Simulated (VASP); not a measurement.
# CuSb (C2/c) in VASP: further runs

One crystal, CuSb, is run at these levels: r2SCAN; tasks: single point.

Program: VASP 6.6.1. These are calculated values, not measurements. Logs are shortened: lines on timing, memory, paths and dates and some standing lists are left out, and cuts for length are marked.

## Step 1: The crystal as given

The structure is monoclinic, space group C2/c (No. 15). Conventional cell: a = 5.827 Å, b = 4.271 Å, c = 6.397 Å, α = 90.00°, β = 99.48°, γ = 90.00°. Cu (site symmetry -1) is surrounded by 4 Sb at 2.44 Å. Sb (site symmetry 2) has 4 Cu at 2.44 Å as nearest neighbours.

The cell was built by a generator and needn't be a form met in nature.

## Step 2: Single point, r2SCAN

File POSCAR:

```
CuSb
1.0
    2.9136990000      2.1353350000      0.0000000000
    2.9136990000     -2.1353350000      0.0000000000
    1.0536410000      0.0000000000     -6.3098710000
Cu Sb
2 2
Direct
    0.5000000000      0.0000000000      0.0000000000
    0.0000000000      0.5000000000      0.5000000000
    0.9160000000      0.0840000000      0.2500000000
    0.0840000000      0.9160000000      0.7500000000
```

File INCAR.step1:

```
PREC = Accurate ; ENCUT = 520
ISMEAR = -1 ; SIGMA = 0.1131
LREAL = False ; LASPH = True
NELM = 100 ; NBANDS = 24
GGA = PE ; ALGO = Normal
EDIFF = 1E-4 ; LWAVE = True
LCHARG = False
```

File INCAR.step2:

```
PREC = Accurate ; ENCUT = 520
EDIFF = 1E-7 ; ISMEAR = -1
SIGMA = 0.1131 ; LREAL = False
LASPH = True ; NELM = 100
ALGO = Normal ; ISIF = 2
LWAVE = False ; LCHARG = True
METAGGA = R2SCAN ; LMIXTAU = True
LELF = True ; LVHAR = True
NBANDS = 24 ; ISTART = 1
```

File KPOINTS:

```
Automatic mesh
0
Gamma
  5 5 3
```

Potentials or basis: VASP PAW PBE potentials, release 64 (Cu, Sb).

On the command line:

```
$ cat potpaw_PBE.64/Cu/POTCAR potpaw_PBE.64/Sb/POTCAR > POTCAR
$ cp INCAR.step1 INCAR
$ mpirun -np 1 vasp_std > vasp.out
$ cp INCAR.step2 INCAR
$ mpirun -np 1 vasp_std > vasp.out
```

OUTCAR:

```text
PREC = Accurate
   ENCUT = 520
   EDIFF = 1E-7
   ISMEAR = -1
   LREAL = False
   LASPH = True
   NELM = 100
   ISIF = 2
   METAGGA = R2SCAN
   ISTART = 1

 ion  position               nearest neighbor table
   1  0.500  0.000  0.000-   4 2.44   3 2.44   4 2.44   3 2.44
   2  0.000  0.500  0.500-   3 2.44   4 2.44   4 2.44   3 2.44
   3  0.916  0.084  0.250-   1 2.44   2 2.44   2 2.44   1 2.44   4 3.28   4 3.28
   4  0.084  0.916  0.750-   2 2.44   1 2.44   2 2.44   1 2.44   3 3.28   3 3.28

  LATTYP: Found a base centered monoclinic cell.
 ALAT       =     5.8273980000
 B/A-ratio  =     0.7328605323
 C/A-ratio  =     1.0977860498
 COS(beta)  =    -0.1647025312

  Lattice vectors:

 A1 = (  -2.9136990000,  -2.1353350000,   0.0000000000)
 A2 = (  -2.9136990000,   2.1353350000,   0.0000000000)
 A3 = (   1.0536410000,   0.0000000000,  -6.3098710000)

Analysis of symmetry for initial positions (statically):
=====================================================================
 Subroutine PRICEL returns:
 Original cell was already a primitive cell.

 Routine SETGRP: Setting up the symmetry group for a
 base centered monoclinic supercell.

 Subroutine GETGRP returns: Found  4 space group operations
 (whereof  2 operations were pure point group operations)
 out of a pool of  4 trial point group operations.

The static configuration has the point symmetry S_2 .
 The point group associated with its full space group is C_2h.

Analysis of symmetry for dynamics (positions and initial velocities):
=====================================================================
 Subroutine PRICEL returns:
 Original cell was already a primitive cell.

 Routine SETGRP: Setting up the symmetry group for a
 base centered monoclinic supercell.

 Subroutine GETGRP returns: Found  4 space group operations
 (whereof  2 operations were pure point group operations)
 out of a pool of  4 trial point group operations.

The dynamic configuration has the point symmetry S_2 .
 The point group associated with its full space group is C_2h.

 Subroutine INISYM returns: Found  4 space group operations
 (whereof  2 operations are pure point group operations),
 and found     1 'primitive' translations

----------------------------------------------------------------------------------------

                                     Primitive cell

  volume of cell :      78.5165

  direct lattice vectors                    reciprocal lattice vectors
     2.913699000  2.135335000  0.000000000     0.171603175  0.234155296  0.028654808
     2.913699000 -2.135335000  0.000000000     0.171603175 -0.234155296  0.028654808
     1.053641000  0.000000000 -6.309871000     0.000000000  0.000000000 -0.158481845

  length of vectors
     3.612381130  3.612381130  6.397236231     0.291714673  0.291714673  0.158481845

  position of ions in fractional coordinates (direct lattice)
     0.500000000  1.000000000  0.000000000
     1.000000000  0.500000000  0.500000000
     0.916000000  0.084000000  0.250000000
     0.084000000  0.916000000  0.750000000

  ion indices of the primitive-cell ions
   primitive index   ion index
                 1           1
                 2           2
                 3           3
                 4           4

----------------------------------------------------------------------------------------

 KPOINTS: Automatic mesh

Automatic generation of k-mesh.
 Grid dimensions read from file:
 generate k-points for:    5    5    3

 Generating k-lattice:

  Cartesian coordinates                     Fractional coordinates (reciprocal lattice)
     0.034320635  0.046831059  0.005730962     0.200000000 -0.000000000  0.000000000
     0.034320635 -0.046831059  0.005730962    -0.000000000  0.200000000  0.000000000
     0.000000000  0.000000000 -0.052827282     0.000000000  0.000000000  0.333333333

  Length of vectors
     0.058342935  0.058342935  0.052827282

  Shift w.r.t. Gamma in fractional coordinates (k-lattice)
     0.000000000  0.000000000  0.000000000

 Subroutine IBZKPT returns following result:
 ===========================================

 Found     24 irreducible k-points:

 Following reciprocal coordinates:
            Coordinates               Weight
  0.000000  0.000000  0.000000      1.000000
  0.200000 -0.000000  0.000000      4.000000
  0.400000 -0.000000 -0.000000      4.000000
  0.200000  0.200000  0.000000      2.000000
  0.400000  0.200000  0.000000      4.000000
 -0.400000  0.200000  0.000000      4.000000
[... 16 lines left out ...]
 -0.200000 -0.400000  0.333333      4.000000
 -0.200000 -0.200000  0.333333      2.000000
   k-points           NKPTS =     24   k-points in BZ     NKDIM =     24   number of bands    NBANDS=     24
   number of dos      NEDOS =    301   number of ions     NIONS =      4
   total plane-waves  NPLWV =  37632
   dimension x,y,z NGX =    28 NGY =   28 NGZ =   48
   dimension x,y,z NGXF=    56 NGYF=   56 NGZF=   96
   ions per type =               2   2
   NGX,Y,Z   is equivalent  to a cutoff of  12.89, 12.89, 12.47 a.u.
   NGXF,Y,Z  is equivalent  to a cutoff of  25.77, 25.77, 24.95 a.u.
 SYSTEM =  unknown system
   PREC   = accura    normal or accurate (medium, high low for compatibility)
   ISTART =      1    job   : 0-new  1-cont  2-samecut
   ICHARG =      0    charge: 1-file 2-atom 10-const
   ISPIN  =      1    spin polarized calculation?
   LNONCOLLINEAR =      F non collinear calculations
   LSORBIT =      F    spin-orbit coupling
   LASPH  =      T    aspherical Exc in radial PAW
   ENCUT  =  520.0 eV  38.22 Ry    6.18 a.u.   6.72  6.72 11.89*2*pi/ulx,y,z
   NELM   =    100;   NELMIN=  2; NELMDL=  0     # of ELM steps
   EDIFF  = 0.1E-06   stopping-criterion for ELM
   LREAL  =      F    real-space projection
   EDIFFG = 0.1E-05   stopping-criterion for IOM
   NSW    =      0    number of steps for IOM
   IBRION =     -1    ionic relax: 0-MD 1-quasi-New 2-CG
   NFREE  =      0    steps in history (QN), initial steepest desc. (CG)
   ISIF   =      2    stress and relaxation
   ISYM   =      2    0-nonsym 1-usesym 2-fastsym
   POTIM  = 0.5000    time-step for ionic-motion
   TEBEG  =    0.0;   TEEND  =   0.0 temperature during run
   PSTRESS=    0.0 pullay stress
   NELECT =      32.0000    total number of electrons
   NUPDOWN=      -1.0000    fix difference up-down
   EMIN   =  10.00;   EMAX   =-10.00  energy-range for DOS
   EFERMI =   0.00;   METHOD = LEGACY
   ISMEAR =    -1;   SIGMA  =   0.11  broadening in eV -4-tet -1-fermi 0-gaus
   EFERMI_NEDOS =   21; number of points for ismear=-14 and -15
   IALGO  =     38    algorithm
   IMIX   =      4    mixing-type and parameters
     AMIX     =   0.40;   BMIX     =  1.00
     AMIX_MAG =   1.60;   BMIX_MAG =  1.00
  volume/ion in A,a.u.               =      19.63       132.46
  Fermi-wavevector in a.u.,A,eV,Ry     =   1.213774  2.293700 20.044741  1.473247
  Thomas-Fermi vector in A             =   2.349215
   LORBIT       =      0    0 simple, 1 ext, 2 COOP (PROOUT), +10 PAW based schemes
   METAGGA = R2SCAN    functional components
   LHFCALC =     F    Hartree Fock is set to
   AEXX    =    0.0000 exact exchange contribution
   IVDW    =     0    specifies the selected vdW correction
   LEPSILON=     F    determine dielectric tensor
   LRPA    =     F    only Hartree local field effects (RPA)
 non-spin polarized calculation
  energy-cutoff  :      520.00
  volume of cell :       78.52
 maximum number of plane-waves:      2127
   NGX = 13   NGY = 13   NGZ = 23

 number of electron      32.0000038 magnetization

 Free energy of the ion-electron system (eV)
  ---------------------------------------------------
  ext. energy  EPLUGINS =         0.00000000
  ---------------------------------------------------
  free energy    TOTEN  =       -71.30798067 eV

  energy without entropy =      -71.21687476  energy(sigma->0) =      -71.26242772

 E-fermi :   8.0686     XC(G=0): -11.3328

 val. band max:        8.0404486924   @ k =   0.0000   0.0000   0.0000
 cond. band min:       8.1361253581   @ k =   0.4000  -0.0000   0.3333
 fundamental gap:      0.0956766657
 Fermi energy:         8.0685719328

 k-point     1 :       0.0000    0.0000    0.0000
  band No.  band energies     occupation
      1      -5.1290      2.00000
      2      -2.2150      2.00000
      3       0.3937      2.00000
      4       3.2555      2.00000
      5       3.4099      2.00000
      6       3.7632      2.00000
[... 16 lines left out ...]
     23      15.8275      0.00000
     24      15.8297      0.00000

 k-point     2 :       0.2000   -0.0000    0.0000
  band No.  band energies     occupation
      1      -4.6945      2.00000
      2      -1.9385      2.00000
      3       0.8079      2.00000
      4       3.2221      2.00000
      5       3.3686      2.00000
      6       3.6181      2.00000
[... 16 lines left out ...]
     23      16.0651      0.00000
     24      16.4863      0.00000

 k-point     3 :       0.4000   -0.0000   -0.0000
  band No.  band energies     occupation
      1      -3.6944      2.00000
      2      -1.4020      2.00000
      3       1.4784      2.00000
      4       1.9703      2.00000
      5       3.2023      2.00000
      6       3.4300      2.00000
[... 16 lines left out ...]
     23      16.5572      0.00000
     24      17.1634      0.00000

 k-point     4 :       0.2000    0.2000    0.0000
  band No.  band energies     occupation
      1      -4.4526      2.00000
      2      -1.8378      2.00000
      3       1.1044      2.00000
      4       3.3233      2.00000
      5       3.3580      2.00000
      6       3.6838      2.00000
[... 16 lines left out ...]
     23      16.2752      0.00000
     24      16.4356      0.00000

 k-point     5 :       0.4000    0.2000    0.0000
  band No.  band energies     occupation
      1      -3.5207      2.00000
      2      -1.3475      2.00000
      3       1.8042      2.00000
      4       2.3848      2.00000
      5       3.3579      2.00000
      6       3.4547      2.00000
[... 16 lines left out ...]
     23      16.0167      0.00000
     24      16.6441      0.00000

 k-point     6 :      -0.4000    0.2000    0.0000
  band No.  band energies     occupation
      1      -3.1557      2.00000
      2      -1.1512      2.00000
      3       1.7102      2.00000
      4       2.1177      2.00000
      5       3.2169      2.00000
      6       3.4307      2.00000
[... 16 lines left out ...]
     23      16.6006      0.00000
     24      17.5469      0.00000
[... 379 lines left out ...]
 k-point    21 :      -0.2000    0.4000    0.3333
  band No.  band energies     occupation
      1      -2.7883      2.00000
      2      -1.9041      2.00000
      3       1.9585      2.00000
      4       2.8235      2.00000
      5       2.9968      2.00000
      6       3.1246      2.00000
[... 16 lines left out ...]
     23      16.5436      0.00000
     24      17.3434      0.00000

 k-point    22 :      -0.4000   -0.4000    0.3333
  band No.  band energies     occupation
      1      -2.2305      2.00000
      2      -1.8126      2.00000
      3       2.0191      2.00000
      4       2.5030      2.00000
      5       3.2212      2.00000
      6       3.2270      2.00000
[... 16 lines left out ...]
     23      15.3423      0.00000
     24      17.0437      0.00000

 k-point    23 :      -0.2000   -0.4000    0.3333
  band No.  band energies     occupation
      1      -3.0139      2.00000
      2      -2.3422      2.00000
      3       2.1191      2.00000
      4       2.7045      2.00000
      5       3.2059      2.00000
      6       3.4759      2.00000
[... 16 lines left out ...]
     23      15.9328      0.00000
     24      16.4634      0.00000

 k-point    24 :      -0.2000   -0.2000    0.3333
  band No.  band energies     occupation
      1      -3.9030      2.00000
      2      -3.1035      2.00000
      3       2.4899      2.00000
      4       3.2019      2.00000
      5       3.4737      2.00000
      6       3.5247      2.00000
[... 16 lines left out ...]
     23      15.8973      0.00000
     24      16.6203      0.00000

------------------------ aborting loop because EDIFF is reached ----------------------------------------

  FORCE on cell =-STRESS in cart. coord.  units (eV):
  Direction    XX          YY          ZZ          XY          YZ          ZX
  --------------------------------------------------------------------------------------
  -------------------------------------------------------------------------------------
  Total        8.3567674      5.7025219      9.3439733      0.0000000      0.0000000     -2.0586332
  in kB      170.5248654    116.3633892    190.6693971      0.0000000      0.0000000    -42.0076495
  external PRESSURE =     159.1858839 kB  Pullay stress =       0.0000000 kB

 VOLUME and BASIS-vectors are now :
 -----------------------------------------------------------------------------
  energy-cutoff  :      520.00
  volume of cell :       78.52
      direct lattice vectors                 reciprocal lattice vectors
     2.913699000  2.135335000  0.000000000     0.171603175  0.234155296  0.028654808
     2.913699000 -2.135335000  0.000000000     0.171603175 -0.234155296  0.028654808
     1.053641000  0.000000000 -6.309871000     0.000000000  0.000000000 -0.158481845

 POSITION                                       TOTAL-FORCE (eV/Angst)
 -----------------------------------------------------------------------------------
      1.45685      1.06767      0.00000         0.000000      0.000000     -0.000000
      1.98367     -1.06767     -3.15494         0.000000      0.000000     -0.000000
      3.17711      1.77660     -1.57747        -0.000000     -0.615987      0.000000
      3.70393     -1.77660     -4.73240        -0.000000      0.615987     -0.000000
 -----------------------------------------------------------------------------------
    total drift:                                0.000000      0.000000      0.000000

  FREE ENERGIE OF THE ION-ELECTRON SYSTEM (eV)
  ---------------------------------------------------
  free  energy   TOTEN  =       -71.3079806719 eV

  energy  without entropy=      -71.2168747596  energy(sigma->0) =      -71.26242772
```

It took 3.3 min on 1 thread of AMD EPYC 7R13 (Zen 3), shared host; peak memory 0.18 GiB.

What came out:

```yaml
Free_energy: -71.3080 eV
Pressure: 15.9 GPa
Largest_force: 0.616 eV/Å
Band_gap_on_the_k_mesh: none (metal or under the smearing width)
```

Forces in eV/Å, atoms in the order of the input:
```
Cu   0.000  0.000  0.000
Cu   0.000  0.000  0.000
Sb   0.000 -0.616  0.000
Sb   0.000  0.616  0.000
```

Stress tensor (GPa, compression positive):
```
17.05  0.00 -4.20
 0.00 11.64  0.00
-4.20  0.00 19.07
```

Levels at points of the mesh, in eV from the Fermi level:
```
           k point  band 13  band 14  band 15  band 16  band 17  band 18  band 19  band 20
(0.00, 0.00, 0.00)    -3.41    -0.03     0.25     1.40     2.61     3.58     5.51     5.74
```

Caveat: the k mesh is coarse (spacing up to 0.37 Å⁻¹), so the values aren't converged; so large a pressure means that the cell lies far from this level's equilibrium, or that cutoff or potentials fall short; the potentials were made for another functional, which shifts forces and pressure.

## Step 3: Single point, r2SCAN

POSCAR is that of step 2.

File INCAR.step1:

```
ALGO     = Normal         # electronic algorithm
EDIFF    = 1E-4           # SCF threshold, eV
ENCUT    = 520            # plane-wave cutoff, eV
GGA      = PE             # functional
ISMEAR   = -1             # smearing method
LASPH    = True           # aspherical terms in the spheres
LCHARG   = False          # write CHGCAR
LREAL    = False          # projectors in reciprocal space
LWAVE    = True           # write WAVECAR
NBANDS   = 24             # bands
NELM     = 60             # most SCF steps
PREC     = Accurate       # precision mode
SIGMA    = 0.1131         # smearing width, eV
```

File INCAR.step2:

```
ALGO     = Normal         # electronic algorithm
EDIFF    = 1E-6           # SCF threshold, eV
ENCUT    = 520            # plane-wave cutoff, eV
ISIF     = 2              # what is computed and relaxed
ISMEAR   = -1             # smearing method
ISTART   = 1            
LASPH    = True           # aspherical terms in the spheres
LCHARG   = True           # write CHGCAR
LELF     = True           # ELF
LMIXTAU  = True         
LREAL    = False          # projectors in reciprocal space
LVHAR    = True         
LWAVE    = False          # write WAVECAR
METAGGA  = R2SCAN         # meta-GGA
NBANDS   = 24             # bands
NELM     = 60             # most SCF steps
PREC     = Accurate       # precision mode
SIGMA    = 0.1131         # smearing width, eV
```

File KPOINTS:

```
k-points
0
Gamma
  5 5 3
```

Potentials or basis: VASP PAW PBE potentials, release 64 (Cu, Sb).

On the command line:

```
$ cat potpaw_PBE.64/Cu/POTCAR potpaw_PBE.64/Sb/POTCAR > POTCAR
$ cp INCAR.step1 INCAR
$ mpirun -np 1 vasp_std > vasp.out
$ cp INCAR.step2 INCAR
$ mpirun -np 1 vasp_std > vasp.out
```

It took 2.5 min on 1 thread of AMD EPYC 7R13 (Zen 3), shared host; peak memory 0.18 GiB.

It converged, with:

| Item | Value |
| --- | --- |
| Free energy | -71.3080 eV |
| Pressure | 15.9 GPa |
| Largest force | 0.616 eV/Å |
| Band gap on the k mesh | none (metal or under the smearing width) |

Forces on the atoms (eV/Å):
```
Cu   0.000  0.000  0.000
Cu   0.000  0.000  0.000
Sb   0.000 -0.616  0.000
Sb   0.000  0.616  0.000
```

Stress tensor (GPa, compression positive):
```
17.02  0.00 -4.20
 0.00 11.61  0.00
-4.20  0.00 19.04
```

Levels at points of the mesh, in eV from the Fermi level:
| k point | band 14 | band 15 | band 16 | band 17 | band 18 | band 19 |
| --- | --- | --- | --- | --- | --- | --- |
| (0.00, 0.00, 0.00) | -0.03 | 0.25 | 1.40 | 2.61 | 3.58 | 5.51 |

Caveat: the k mesh is coarse (spacing up to 0.37 Å⁻¹), so the values aren't converged; so large a pressure means that the cell lies far from this level's equilibrium, or that cutoff or potentials fall short; the potentials were made for another functional, which shifts forces and pressure.
